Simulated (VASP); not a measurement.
# Na2Nb2Se3 (a cell with a defect) in VASP: notebook

The runs below take Na2Nb2Se3 (a cell with a defect) through single point, molecular dynamics, with PBE.

All numbers are computed with VASP 6.6.1; they aren't measurements. Logs are shortened: lines on timing, memory, paths and dates and some standing lists are left out, and cuts for length are marked.

**1. The crystal as given**

The cell holds a defect, 7 atoms: a = 3.377 Å, b = 3.380 Å, c = 14.947 Å, α = 90.36°, β = 90.26°, γ = 60.00°.

The cell was built by a generator and needn't be a form met in nature.

**2. Single point, PBE**

Input file INCAR:

```
SYSTEM = Na2Nb2Se3
ALGO = Normal
EDIFF = 1E-6
ENCUT = 520
GGA = PE
ISIF = 2
ISMEAR = 0
LASPH = .TRUE.
LCHARG = .FALSE.
LREAL = .FALSE.
LWAVE = .FALSE.
NBANDS = 38
NELM = 60
PREC = Accurate
SIGMA = 0.1
```

Input file KPOINTS:

```
k-points
0
G
  5 5 1
  0 0 0
```

Input file POSCAR:

```
Na2Nb2Se3
1.0
    1.6873910000      2.9246560000     -0.0075540000
   -1.6907630000      2.9266030000     -0.0105160000
    0.0130940000     -0.0461200000     14.9466560000
Se Nb Na
3 2 2
Direct
    0.3427574051      0.3471671098      0.1405638826
    0.3795164437      0.3450253179      0.3616473246
    0.7096293733      0.6533705266      0.8615773578
    0.0119327122      0.0151993577      0.2518986171
    0.0041772716      0.9646607345      0.7530156530
    0.9906828151      0.0424518626      0.0050994712
    0.9932799119      0.0061281848      0.5009717679
```

Potentials or basis: VASP PAW PBE potentials, release 64 (Se, Nb_sv, Na_pv).

The run is started by

```bash
$ cat potpaw_PBE.64/Se/POTCAR potpaw_PBE.64/Nb_sv/POTCAR potpaw_PBE.64/Na_pv/POTCAR > POTCAR
$ mpirun -np 1 vasp_std > vasp.out
```

OUTCAR:

```text
SYSTEM = Na2Nb2Se3
   EDIFF = 1E-6
   ENCUT = 520
   GGA = PE
   ISIF = 2
   ISMEAR = 0
   LASPH = .TRUE.
   LREAL = .FALSE.
   NELM = 60
   PREC = Accurate

 ion  position               nearest neighbor table
   1  0.343  0.347  0.141-   4 2.56   4 2.56   4 2.57   6 2.78   6 2.78
   2  0.380  0.345  0.362-   4 2.47   4 2.56   4 2.61   7 2.75
   3  0.710  0.653  0.862-   5 2.41   5 2.59   5 2.63
   4  0.012  0.015  0.252-   2 2.47   1 2.56   1 2.56   2 2.56   1 2.57   2 2.61
   5  0.004  0.965  0.753-   3 2.41   3 2.59   3 2.63
   6  0.991  0.042  0.005-   1 2.78   1 2.78
   7  0.993  0.006  0.501-   2 2.75

  LATTYP: Found a triclinic cell.
 ALAT       =     3.3765304927
 B/A-ratio  =     1.0004813719
 C/A-ratio  =     4.7437942016
 COS(alpha) =     0.0012152741
 COS(beta)  =     0.3121391085
 COS(gamma) =     0.4992396266

  Lattice vectors:

 A1 = (  -1.6873910000,  -2.9246560000,   0.0075540000)
 A2 = (  -3.3781540000,   0.0019470000,  -0.0029620000)
 A3 = (  -0.0097220000,  -5.8051390000, -14.9285860000)

Analysis of symmetry for initial positions (statically):
=====================================================================
 Subroutine PRICEL returns:
 Original cell was already a primitive cell.

 Routine SETGRP: Setting up the symmetry group for a
 triclinic supercell.

 Subroutine GETGRP returns: Found  1 space group operations
 (whereof  1 operations were pure point group operations)
 out of a pool of  2 trial point group operations.

The static configuration has the point symmetry C_1 .

Analysis of symmetry for dynamics (positions and initial velocities):
=====================================================================
 Subroutine PRICEL returns:
 Original cell was already a primitive cell.

 Routine SETGRP: Setting up the symmetry group for a
 triclinic supercell.

 Subroutine GETGRP returns: Found  1 space group operations
 (whereof  1 operations were pure point group operations)
 out of a pool of  2 trial point group operations.

The dynamic configuration has the point symmetry C_1 .

 Subroutine INISYM returns: Found  1 space group operations
 (whereof  1 operations are pure point group operations),
 and found     1 'primitive' translations
[... 85 lines left out ...]
   ISTART =      0    job   : 0-new  1-cont  2-samecut
   ICHARG =      2    charge: 1-file 2-atom 10-const
   ISPIN  =      1    spin polarized calculation?
   LNONCOLLINEAR =      F non collinear calculations
   LSORBIT =      F    spin-orbit coupling
   LASPH  =      T    aspherical Exc in radial PAW
   ENCUT  =  520.0 eV  38.22 Ry    6.18 a.u.   6.28  6.28 27.79*2*pi/ulx,y,z
   NELM   =     60;   NELMIN=  2; NELMDL= -5     # of ELM steps
   EDIFF  = 0.1E-05   stopping-criterion for ELM
   LREAL  =      F    real-space projection
[... 7 lines left out ...]
   TEBEG  =    0.0;   TEEND  =   0.0 temperature during run
   PSTRESS=    0.0 pullay stress
   NELECT =      58.0000    total number of electrons
   NUPDOWN=      -1.0000    fix difference up-down
   EMIN   =  10.00;   EMAX   =-10.00  energy-range for DOS
   EFERMI =   0.00;   METHOD = LEGACY
   ISMEAR =     0;   SIGMA  =   0.10  broadening in eV -4-tet -1-fermi 0-gaus
   EFERMI_NEDOS =   21; number of points for ismear=-14 and -15
   IALGO  =     38    algorithm
   IMIX   =      4    mixing-type and parameters
     AMIX     =   0.40;   BMIX     =  1.00
     AMIX_MAG =   1.60;   BMIX_MAG =  1.00
  volume/ion in A,a.u.               =      21.10       142.41
  Fermi-wavevector in a.u.,A,eV,Ry     =   1.198776  2.265358 19.552447  1.437064
  Thomas-Fermi vector in A             =   2.334656
   LORBIT       =      0    0 simple, 1 ext, 2 COOP (PROOUT), +10 PAW based schemes
   GGA     = PE    functional components
   LHFCALC =     F    Hartree Fock is set to
   AEXX    =    0.0000 exact exchange contribution
   IVDW    =     0    specifies the selected vdW correction
   LEPSILON=     F    determine dielectric tensor
   LRPA    =     F    only Hartree local field effects (RPA)
 non-spin polarized calculation
 Gauss-broadening in eV      SIGMA  =   0.10
  energy-cutoff  :      520.00
  volume of cell :      147.72
 maximum number of plane-waves:      3993
 NGX is ok and might be reduce to    28
   NGX = 13   NGY = 13   NGZ = 55

 number of electron      57.9999998 magnetization

 Free energy of the ion-electron system (eV)
  ---------------------------------------------------
  ext. energy  EPLUGINS =         0.00000000
  ---------------------------------------------------
  free energy    TOTEN  =       -37.37589249 eV

  energy without entropy =      -37.37118486  energy(sigma->0) =      -37.37353867

 E-fermi :   5.8344     XC(G=0):  -9.8324

 val. band max:        5.7185947652   @ k =  -0.4000   0.2000  -0.0000
 cond. band min:       5.9235415534   @ k =   0.2000   0.2000   0.0000
 fundamental gap:      0.2049467882
 Fermi energy:         5.8344312917

 k-point     1 :       0.0000    0.0000    0.0000
  band No.  band energies     occupation
      1     -49.4588      2.00000
      2     -49.3976      2.00000
      3     -25.6892      2.00000
      4     -25.5731      2.00000
      5     -25.4182      2.00000
      6     -25.4070      2.00000
[... 522 lines left out ...]
     37       9.2656      0.00000
     38      10.1465      0.00000

------------------------ aborting loop because EDIFF is reached ----------------------------------------

  FORCE on cell =-STRESS in cart. coord.  units (eV):
  Direction    XX          YY          ZZ          XY          YZ          ZX
  --------------------------------------------------------------------------------------
  -------------------------------------------------------------------------------------
  Total        5.6550238      6.5138653      5.0211830      0.2711200     -2.9820833     -0.9964668
  in kB       61.3347815     70.6498361     54.4601004      2.9405859    -32.3438835    -10.8077487
  external PRESSURE =      62.1482394 kB  Pullay stress =       0.0000000 kB

 VOLUME and BASIS-vectors are now :
 -----------------------------------------------------------------------------
  energy-cutoff  :      520.00
  volume of cell :      147.72
      direct lattice vectors                 reciprocal lattice vectors
     1.687391000  2.924656000 -0.007554000     0.296118024  0.171074868  0.000268462
    -1.690763000  2.926603000 -0.010516000    -0.295921946  0.170735282  0.000786070
     0.013094000 -0.046120000 14.946656000    -0.000058544  0.000206585  0.066905286

 POSITION                                       TOTAL-FORCE (eV/Angst)
 -----------------------------------------------------------------------------------
     -0.00677      2.01199      2.09472        -0.063798      0.008966     -0.291634
      0.06177      2.10303      5.39892        -0.752017     -0.815120      0.809499
      0.10401      3.94784     12.86547        -0.272799     -1.310315      0.741635
     -0.00226      0.06776      3.76479         0.640723      0.713120     -0.355215
     -1.61410      2.80067     11.24489         0.149383      1.329652     -1.413882
      1.59996      3.02141      0.06829         0.210042     -0.066388     -0.236908
      1.67225      2.89983      7.48029         0.088466      0.140085      0.746503
 -----------------------------------------------------------------------------------
    total drift:                               -0.000381      0.000014      0.000935

  FREE ENERGIE OF THE ION-ELECTRON SYSTEM (eV)
  ---------------------------------------------------
  free  energy   TOTEN  =       -37.3758924886 eV

  energy  without entropy=      -37.3711848588  energy(sigma->0) =      -37.37353867
```

OSZICAR:

```text
N       E                     dE             d eps       ncg     rms          rms(c)
DAV:   1     0.678869844788E+03    0.67887E+03   -0.27968E+04   988   0.161E+03
DAV:   2     0.437862467805E+02   -0.63508E+03   -0.61667E+03  1036   0.528E+02
DAV:   3    -0.327947672063E+02   -0.76581E+02   -0.74094E+02  1494   0.166E+02
DAV:   4    -0.391268155610E+02   -0.63320E+01   -0.62346E+01  1672   0.403E+01
DAV:   5    -0.394658132720E+02   -0.33900E+00   -0.33643E+00  1600   0.752E+00    0.113E+01
DAV:   6    -0.376393994233E+02    0.18264E+01   -0.65989E+00  1416   0.142E+01    0.471E+00
DAV:   7    -0.374170811960E+02    0.22232E+00   -0.16209E+00  1596   0.551E+00    0.270E+00
DAV:   8    -0.373788235038E+02    0.38258E-01   -0.30061E-01  1544   0.288E+00    0.104E+00
DAV:   9    -0.373778556765E+02    0.96783E-03   -0.72730E-02  1354   0.126E+00    0.464E-01
DAV:  10    -0.373757212856E+02    0.21344E-02   -0.24357E-02  1400   0.693E-01    0.172E-01
DAV:  11    -0.373758402470E+02   -0.11896E-03   -0.25762E-03  1292   0.269E-01    0.725E-02
DAV:  12    -0.373758790755E+02   -0.38829E-04   -0.34270E-04  1472   0.114E-01    0.262E-02
DAV:  13    -0.373758885876E+02   -0.95121E-05   -0.45560E-05  1330   0.385E-02    0.132E-02
DAV:  14    -0.373758917409E+02   -0.31533E-05   -0.10682E-05  1256   0.162E-02    0.559E-03
DAV:  15    -0.373758924886E+02   -0.74775E-06   -0.14826E-06   916   0.767E-03
   1 F= -.37375892E+02 E0= -.37373539E+02  d E =-.470763E-02
```

stdout:

```text
POSCAR found type information on POSCAR SeNbNa
 POSCAR found :  3 types and       7 ions
 scaLAPACK will be used
 LDA part: xc-table for (Slater+PW92), standard interpolation
 POSCAR, INCAR and KPOINTS ok, starting setup
 FFT: planning ... GRIDC
 FFT: planning ... GRID_SOFT
 FFT: planning ... GRID
 WAVECAR not read
 entering main loop
```

It took 60 s on 1 thread of AMD EPYC 9R45 (Zen 5), shared host; peak memory 0.27 GiB.

Results:

| Property | Result |
| --- | --- |
| Free energy | -37.3759 eV |
| Pressure | 6.2 GPa |
| Largest force | 1.947 eV/Å |
| Band gap on the k mesh | 0.20 eV, indirect (least direct gap 0.62 eV) |

Forces in eV/Å, atoms in the order of the input:
```
Se  -0.064  0.009 -0.292
Se  -0.752 -0.815  0.809
Se  -0.273 -1.310  0.742
Nb   0.641  0.713 -0.355
Nb   0.149  1.330 -1.414
Na   0.210 -0.066 -0.237
Na   0.088  0.140  0.747
```

Caveat: the k mesh is coarse (spacing up to 0.43 Å⁻¹), so the values aren't converged. PBE gaps usually lie below the measured ones, often by a third to a half.

(Part 1 of 2 ends here.)
